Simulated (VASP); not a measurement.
OSZICAR of a VASP run on CsI (CsCl type):

File OSZICAR:
```
       N       E                     dE             d eps       ncg     rms          rms(c)
DAV:   1     0.938862123901E+02    0.93886E+02   -0.62649E+03   480   0.110E+03
DAV:   2     0.218985864587E+01   -0.91696E+02   -0.86545E+02   720   0.167E+02
DAV:   3    -0.547838376674E+01   -0.76682E+01   -0.76509E+01   608   0.551E+01
DAV:   4    -0.558634856376E+01   -0.10796E+00   -0.10794E+00   548   0.815E+00
DAV:   5    -0.558767997062E+01   -0.13314E-02   -0.13314E-02   620   0.952E-01    0.157E+00
DAV:   6    -0.546241316159E+01    0.12527E+00   -0.16921E-01   532   0.192E+00    0.120E+00
DAV:   7    -0.543596788602E+01    0.26445E-01   -0.14430E-01   552   0.183E+00    0.600E-01
DAV:   8    -0.543954818368E+01   -0.35803E-02   -0.10270E-02   528   0.656E-01    0.758E-02
DAV:   9    -0.543996615613E+01   -0.41797E-03   -0.10915E-03   576   0.216E-01    0.784E-02
DAV:  10    -0.544005069264E+01   -0.84537E-04   -0.11771E-04   544   0.793E-02    0.128E-02
DAV:  11    -0.544004815287E+01    0.25398E-05   -0.34006E-05   572   0.296E-02    0.536E-03
DAV:  12    -0.544004878606E+01   -0.63319E-06   -0.37996E-06   556   0.141E-02    0.247E-03
DAV:  13    -0.544004883398E+01   -0.47923E-07   -0.11088E-07   436   0.245E-03
   1 F= -.58187944E+01 E0= -.58187944E+01  d E =-.134983E-12
```

Problem. Which electronic solver shows in the log?

Solution. It is blocked Davidson (ALGO = Normal, or the opening steps of other solvers). The INCAR had ALGO = Normal.

Problem. Can the final energy be trusted as converged?

Solution. The calculation finished and met its thresholds. It stopped with EDIFF = 1E-7, NELM = 100 (PBE GGA with D4 dispersion, plane waves, VASP's PBE PAW potentials (set 64)).

The compound is CsI in the CsCl type structure. This cell is one point of a volume scan, at 1.03 of the reference volume.
